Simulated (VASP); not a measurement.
# Cd5Re3 (I4/mmm) in VASP: relaxation of cell and atoms with r2SCAN

Aim: the relaxation of cell and atoms of Cd5Re3 with r2SCAN.

Everything below comes from runs of VASP 6.6.1. Logs are shortened: lines on timing, memory, paths and dates and some standing lists are left out, and cuts for length are marked.

### 1 The cell of the first run

It takes space group I4/mmm (No. 139, tetragonal). The conventional cell has a = 5.970 Å, b = 5.970 Å, c = 8.443 Å, α = 90.00°, β = 90.00°, γ = 90.00°. Within 3.9 Å of Cd (site symmetry 4/mmm) lie 8 Cd at 2.98 Å and 4 Re at 2.98 Å. Cd (site symmetry 2/m) has 6 Cd at 2.98 Å and 6 Re at 2.98 Å within 3.9 Å. Within 3.9 Å of Re (site symmetry mmm) lie 10 Cd at 2.98 Å and 2 Re at 2.98 Å. Re (site symmetry 4/mmm) has 8 Cd at 2.98 Å and 4 Re at 2.98 Å within 3.9 Å.

### 2 Relaxation of cell and atoms, r2SCAN

Input file POSCAR:

```
Cd5Re3
1.0
    0.0000000000      4.2212500000      4.2212500000
    4.2212500000      0.0000000000      4.2212500000
    4.2212500000      4.2212500000      0.0000000000
Cd Re
5 3
Direct
    0.0000000000      0.0000000000      0.0000000000
    0.0000000000      0.5000000000      0.0000000000
    0.0000000000      0.5000000000      0.5000000000
    0.5000000000      0.0000000000      0.0000000000
    0.5000000000      0.0000000000      0.5000000000
    0.0000000000      0.0000000000      0.5000000000
    0.5000000000      0.5000000000      0.0000000000
    0.5000000000      0.5000000000      0.5000000000
```

Input file INCAR.step1:

```
SYSTEM = Cd5Re3
  ALGO = Normal
  EDIFF = 1E-5
  EDIFFG = -0.005
  ENCUT = 660
  GGA = PE
  GGA_COMPAT = .FALSE.
  IBRION = 2
  ISIF = 3
  ISMEAR = 1
  LASPH = .TRUE.
  LCHARG = .FALSE.
  LREAL = .FALSE.
  LWAVE = .TRUE.
  NELM = 120
  NELMIN = 4
  NSW = 100
  PREC = Accurate
  SIGMA = 0.1
```

Input file INCAR.step2:

```
SYSTEM = Cd5Re3
  ALGO = Normal
  EDIFF = 1E-7
  EDIFFG = -0.01
  ENCUT = 660
  GGA_COMPAT = .FALSE.
  IBRION = 2
  ISIF = 3
  ISMEAR = 1
  ISTART = 1
  LASPH = .TRUE.
  LCHARG = .FALSE.
  LMIXTAU = .TRUE.
  LREAL = .FALSE.
  LWAVE = .FALSE.
  METAGGA = R2SCAN
  NELM = 120
  NELMIN = 4
  NSW = 80
  PREC = Accurate
  SIGMA = 0.1
```

Input file KPOINTS:

```
k-points
0
G
  5 5 5
  0 0 0
```

Potentials or basis: VASP PAW PBE potentials, release 64 (Cd, Re).

On the command line:

```sh
cat potpaw_PBE.64/Cd/POTCAR potpaw_PBE.64/Re/POTCAR > POTCAR
cp INCAR.step1 INCAR
mpirun -np 1 vasp_std > vasp.out
cp INCAR.step2 INCAR
mpirun -np 1 vasp_std > vasp.out
```

OUTCAR:

```text
SYSTEM = Cd5Re3
   EDIFF = 1E-7
   EDIFFG = -0.01
   ENCUT = 660
   IBRION = 2
   ISIF = 3
   ISMEAR = 1
   ISTART = 1
   LASPH = .TRUE.
   LREAL = .FALSE.
   METAGGA = R2SCAN
   NELM = 120
   NELMIN = 4
   NSW = 80
   PREC = Accurate

 ion  position               nearest neighbor table
   1  0.000  0.000  0.000-   2 2.98   4 2.98   6 2.98   3 2.98   5 2.98   6 2.98   2 2.98   3 2.98
                             7 2.98   4 2.98   5 2.98   7 2.98
   2  0.000  0.500  0.000-   1 2.98   3 2.98   7 2.98   3 2.98   6 2.98   8 2.98   1 2.98   4 2.98
                             6 2.98   4 2.98   7 2.98   8 2.98
   3  0.000  0.500  0.500-   2 2.98   6 2.98   8 2.98   1 2.98   2 2.98   7 2.98   1 2.98   5 2.98
                             6 2.98   5 2.98   7 2.98   8 2.98
   4  0.500  0.000  0.000-   1 2.98   5 2.98   7 2.98   5 2.98   6 2.98   8 2.98   2 2.98   7 2.98
                             8 2.98   1 2.98   2 2.98   6 2.98
   5  0.500  0.000  0.500-   4 2.98   6 2.98   8 2.98   1 2.98   4 2.98   7 2.98   3 2.98   7 2.98
                             8 2.98   1 2.98   3 2.98   6 2.98
   6  0.000  0.000  0.500-   1 2.98   3 2.98   5 2.98   1 2.98   2 2.98   4 2.98   2 2.98   3 2.98
                             8 2.98   4 2.98   5 2.98   8 2.98
   7  0.500  0.500  0.000-   2 2.98   4 2.98   8 2.98   3 2.98   5 2.98   8 2.98   1 2.98   4 2.98
                             5 2.98   1 2.98   2 2.98   3 2.98
   8  0.500  0.500  0.500-   3 2.98   5 2.98   7 2.98   2 2.98   4 2.98   7 2.98   4 2.98   5 2.98
                             6 2.98   2 2.98   3 2.98   6 2.98

  LATTYP: Found a face centered cubic cell.
 ALAT       =     8.4425000000

  Lattice vectors:

 A1 = (   0.0000000000,   4.2212500000,   4.2212500000)
 A2 = (   4.2212500000,   0.0000000000,   4.2212500000)
 A3 = (   4.2212500000,   4.2212500000,   0.0000000000)

Analysis of symmetry for initial positions (statically):
=====================================================================
 Subroutine PRICEL returns:
 Original cell was already a primitive cell.

 Routine SETGRP: Setting up the symmetry group for a
 face centered cubic supercell.

 Subroutine GETGRP returns: Found 16 space group operations
 (whereof 16 operations were pure point group operations)
 out of a pool of 48 trial point group operations.

The static configuration has the point symmetry D_4h.

Analysis of symmetry for dynamics (positions and initial velocities):
=====================================================================
 Subroutine PRICEL returns:
 Original cell was already a primitive cell.

 Routine SETGRP: Setting up the symmetry group for a
 face centered cubic supercell.

 Subroutine GETGRP returns: Found 16 space group operations
 (whereof 16 operations were pure point group operations)
 out of a pool of 48 trial point group operations.

The dynamic configuration has the point symmetry D_4h.

 Subroutine INISYM returns: Found 16 space group operations
 (whereof 16 operations are pure point group operations),
 and found     1 'primitive' translations

----------------------------------------------------------------------------------------

                                     Primitive cell

  volume of cell :     150.4365

  direct lattice vectors                    reciprocal lattice vectors
     0.000000000  4.221250000  4.221250000    -0.118448327  0.118448327  0.118448327
     4.221250000  0.000000000  4.221250000     0.118448327 -0.118448327  0.118448327
     4.221250000  4.221250000  0.000000000     0.118448327  0.118448327 -0.118448327

  length of vectors
     5.969749000  5.969749000  5.969749000     0.205158520  0.205158520  0.205158520

  position of ions in fractional coordinates (direct lattice)
     0.000000000  0.000000000  0.000000000
     0.000000000  0.500000000  0.000000000
     0.000000000  0.500000000  0.500000000
     0.500000000  0.000000000  0.000000000
     0.500000000  0.000000000  0.500000000
     0.000000000  0.000000000  0.500000000
     0.500000000  0.500000000  0.000000000
     0.500000000  0.500000000  0.500000000

  ion indices of the primitive-cell ions
   primitive index   ion index
                 1           1
                 2           2
                 3           3
                 4           4
                 5           5
                 6           6
                 7           7
                 8           8

----------------------------------------------------------------------------------------

 KPOINTS: k-points

Automatic generation of k-mesh.
 Grid dimensions read from file:
 generate k-points for:    5    5    5

 Generating k-lattice:

  Cartesian coordinates                     Fractional coordinates (reciprocal lattice)
    -0.023689665  0.023689665  0.023689665     0.200000000  0.000000000  0.000000000
     0.023689665 -0.023689665  0.023689665     0.000000000  0.200000000  0.000000000
     0.023689665  0.023689665 -0.023689665     0.000000000  0.000000000  0.200000000

  Length of vectors
     0.041031704  0.041031704  0.041031704

  Shift w.r.t. Gamma in fractional coordinates (k-lattice)
     0.000000000  0.000000000  0.000000000

 Subroutine IBZKPT returns following result:
 ===========================================

 Found     18 irreducible k-points:

 Following reciprocal coordinates:
            Coordinates               Weight
  0.000000  0.000000  0.000000      1.000000
  0.200000  0.000000  0.000000      8.000000
  0.400000  0.000000  0.000000      8.000000
  0.200000  0.200000  0.000000      2.000000
  0.000000  0.200000  0.200000      4.000000
  0.400000  0.200000  0.000000      8.000000
[... 10 lines left out ...]
  0.200000 -0.400000  0.400000      8.000000
  0.400000  0.200000 -0.400000      8.000000
   k-points           NKPTS =     18   k-points in BZ     NKDIM =     18   number of bands    NBANDS=     48
   number of dos      NEDOS =    301   number of ions     NIONS =      8
   total plane-waves  NPLWV = 125000
   dimension x,y,z NGX =    50 NGY =   50 NGZ =   50
   dimension x,y,z NGXF=   100 NGYF=  100 NGZF=  100
   ions per type =               5   3
   NGX,Y,Z   is equivalent  to a cutoff of  13.92, 13.92, 13.92 a.u.
   NGXF,Y,Z  is equivalent  to a cutoff of  27.85, 27.85, 27.85 a.u.
 SYSTEM =  Cd5Re3
   PREC   = accura    normal or accurate (medium, high low for compatibility)
   ISTART =      1    job   : 0-new  1-cont  2-samecut
   ICHARG =      0    charge: 1-file 2-atom 10-const
   ISPIN  =      1    spin polarized calculation?
   LNONCOLLINEAR =      F non collinear calculations
   LSORBIT =      F    spin-orbit coupling
   LASPH  =      T    aspherical Exc in radial PAW
   ENCUT  =  660.0 eV  48.51 Ry    6.96 a.u.  12.51 12.51 12.51*2*pi/ulx,y,z
   NELM   =    120;   NELMIN=  4; NELMDL=  0     # of ELM steps
   EDIFF  = 0.1E-06   stopping-criterion for ELM
   LREAL  =      F    real-space projection
   EDIFFG = -.1E-01   stopping-criterion for IOM
   NSW    =     80    number of steps for IOM
   IBRION =      2    ionic relax: 0-MD 1-quasi-New 2-CG
   NFREE  =      1    steps in history (QN), initial steepest desc. (CG)
   ISIF   =      3    stress and relaxation
   ISYM   =      2    0-nonsym 1-usesym 2-fastsym
   POTIM  = 0.5000    time-step for ionic-motion
   TEBEG  =    0.0;   TEEND  =   0.0 temperature during run
   PSTRESS=    0.0 pullay stress
   NELECT =      81.0000    total number of electrons
   NUPDOWN=      -1.0000    fix difference up-down
   EMIN   =  10.00;   EMAX   =-10.00  energy-range for DOS
   EFERMI =   0.00;   METHOD = LEGACY
   ISMEAR =     1;   SIGMA  =   0.10  broadening in eV -4-tet -1-fermi 0-gaus
   EFERMI_NEDOS =   21; number of points for ismear=-14 and -15
   IALGO  =     38    algorithm
   IMIX   =      4    mixing-type and parameters
     AMIX     =   0.40;   BMIX     =  1.00
     AMIX_MAG =   1.60;   BMIX_MAG =  1.00
  volume/ion in A,a.u.               =      18.80       126.90
  Fermi-wavevector in a.u.,A,eV,Ry     =   1.331840  2.516813 24.133989  1.773798
  Thomas-Fermi vector in A             =   2.460821
   LORBIT       =      0    0 simple, 1 ext, 2 COOP (PROOUT), +10 PAW based schemes
   METAGGA = R2SCAN    functional components
   LHFCALC =     F    Hartree Fock is set to
   AEXX    =    0.0000 exact exchange contribution
   IVDW    =     0    specifies the selected vdW correction
   LEPSILON=     F    determine dielectric tensor
   LRPA    =     F    only Hartree local field effects (RPA)
 conjugate gradient relaxation of ions
 non-spin polarized calculation
 Methfessel and Paxton  Order N= 1 SIGMA  =   0.10
  energy-cutoff  :      660.00
  volume of cell :      150.44
 maximum number of plane-waves:      5823
 NGX is ok and might be reduce to    50
   NGX = 25   NGY = 25   NGZ = 25

--------------------------------------- Ionic step        1  -------------------------------------------

 number of electron      81.0000001 magnetization

 Free energy of the ion-electron system (eV)
  ---------------------------------------------------
  ext. energy  EPLUGINS =         0.00000000
  ---------------------------------------------------
  free energy    TOTEN  =      -251.25493678 eV

  energy without entropy =     -251.25014444  energy(sigma->0) =     -251.25333933

------------------------ aborting loop because EDIFF is reached ----------------------------------------

  FORCE on cell =-STRESS in cart. coord.  units (eV):
  Direction    XX          YY          ZZ          XY          YZ          ZX
  --------------------------------------------------------------------------------------
  -------------------------------------------------------------------------------------
  Total      -12.5702187    -12.5702187     -2.5760654      0.0000000      0.0000000      0.0000000
  in kB     -133.8752206   -133.8752206    -27.4355863      0.0000000      0.0000000      0.0000000
  external PRESSURE =     -98.3953425 kB  Pullay stress =       0.0000000 kB
[... 107 lines left out ...]
  FREE ENERGIE OF THE ION-ELECTRON SYSTEM (eV)
  ---------------------------------------------------
  free  energy   TOTEN  =      -251.8024603407 eV

  energy  without entropy=     -251.7988542769  energy(sigma->0) =     -251.80125832

 E-fermi :   5.0069     XC(G=0): -13.4858

 val. band max:        4.9743808433   @ k =   0.0000   0.2000   0.2000
 cond. band min:       5.0186781939   @ k =   0.4000   0.2000  -0.4000
 fundamental gap:      0.0442973506
 Fermi energy:         5.0069206039

 k-point     1 :       0.0000    0.0000    0.0000
  band No.  band energies     occupation
      1      -5.8778      2.00000
      2      -5.8205      2.00000
      3      -5.5354      2.00000
      4      -5.5354      2.00000
      5      -5.4837      2.00000
      6      -5.4831      2.00000
[... 907 lines left out ...]
     47       8.2009      0.00000
     48       9.0378      0.00000

[... ionic steps 4 to 8 ...]

--------------------------------------- Ionic step        9  -------------------------------------------

 number of electron      80.9999997 magnetization

------------------------ aborting loop because EDIFF is reached ----------------------------------------
[... 79 lines left out ...]
--------------------------------------- Ionic step       11  -------------------------------------------

 number of electron      80.9999997 magnetization

 Free energy of the ion-electron system (eV)
  ---------------------------------------------------
  ext. energy  EPLUGINS =         0.00000000
  ---------------------------------------------------
  free energy    TOTEN  =      -252.15790159 eV

  energy without entropy =     -252.15307402  energy(sigma->0) =     -252.15629240

 E-fermi :   4.8668     XC(G=0): -13.3956

 val. band max:        4.8242278512   @ k =   0.0000   0.2000   0.2000
 cond. band min:       4.8762817683   @ k =   0.0000   0.0000   0.0000
 fundamental gap:      0.0520539171
 Fermi energy:         4.8667580808

 k-point     1 :       0.0000    0.0000    0.0000
  band No.  band energies     occupation
      1      -5.9296      2.00000
      2      -5.8830      2.00000
      3      -5.5922      2.00000
      4      -5.5922      2.00000
      5      -5.5445      2.00000
      6      -5.5412      2.00000
[... 942 lines left out ...]
  FREE ENERGIE OF THE ION-ELECTRON SYSTEM (eV)
  ---------------------------------------------------
  free  energy   TOTEN  =      -252.1579015889 eV

  energy  without entropy=     -252.1530740198  energy(sigma->0) =     -252.15629240

 reached required accuracy - stopping structural energy minimisation
```

Wall time 2.2 h (1 thread of Intel Xeon 6975P-C (Granite Rapids), shared host); peak memory 0.5 GiB.

What came out:

```yaml
Free_energy: -252.1579 eV
Relaxed_volume: 17.53 Å³/atom
Relaxed_cell: a = 5.989 Å, b = 5.989 Å, c = 5.579 Å, α = 62.24°, β = 62.24°, γ = 55.52°
Space_group_after_relaxing_to_0.1_Å: I4/mmm (No. 139)
Energy_gained_by_relaxing: 112.9 meV/atom
Ionic_steps: 11
Pressure_after_relaxing: 0.0 GPa
Band_gap_on_the_k_mesh: zero (an odd number of electrons rules out a gap without spin polarisation)
```

The path:
| step | energy change (eV) | largest force (eV/Å) | pressure (GPa) | volume (Å³) |
| --- | --- | --- | --- | --- |
| 1 | 0.0000 | 0.0000 | -9.84 | 150.44 |
| 2 | 0.0497 | 0.0000 | 20.83 | 126.50 |
| 3 | -0.5475 | 0.0000 | 2.27 | 137.82 |
| 4 | -0.8233 | 0.0000 | 2.04 | 138.19 |
| 5 | -0.8684 | 0.0000 | 2.75 | 138.23 |
| 6 | -0.8882 | 0.0000 | 2.39 | 138.26 |
| 7 | -0.8629 | 0.0000 | -3.67 | 143.63 |
| 8 | -0.9027 | 0.0000 | -0.01 | 140.24 |
| 9 | -0.9027 | 0.0000 | 0.03 | 140.20 |
| 10 | -0.9029 | 0.0000 | 0.04 | 140.22 |
| 11 | -0.9030 | 0.0000 | 0.04 | 140.22 |

Final structure:
```
Cd Re
1.0
     0.00000    3.94462    4.50591
     3.94462    0.00000    4.50591
     3.94462    3.94462    0.00000
Cd Re
5 3
Cartesian
  0.0000 0.0000 0.0000
  1.9723 0.0000 2.2530
  3.9446 1.9723 2.2530
  0.0000 1.9723 2.2530
  1.9723 3.9446 2.2530
  1.9723 1.9723 0.0000
  1.9723 1.9723 4.5059
  3.9446 3.9446 4.5059
```

Caveat: the PAW data sets were made with another functional, which shifts forces and pressure a little; spin-orbit coupling is left out, which moves the levels of the heavy elements.

The gap in the log of VASP goes by the Fermi energy; the results here count the filled bands.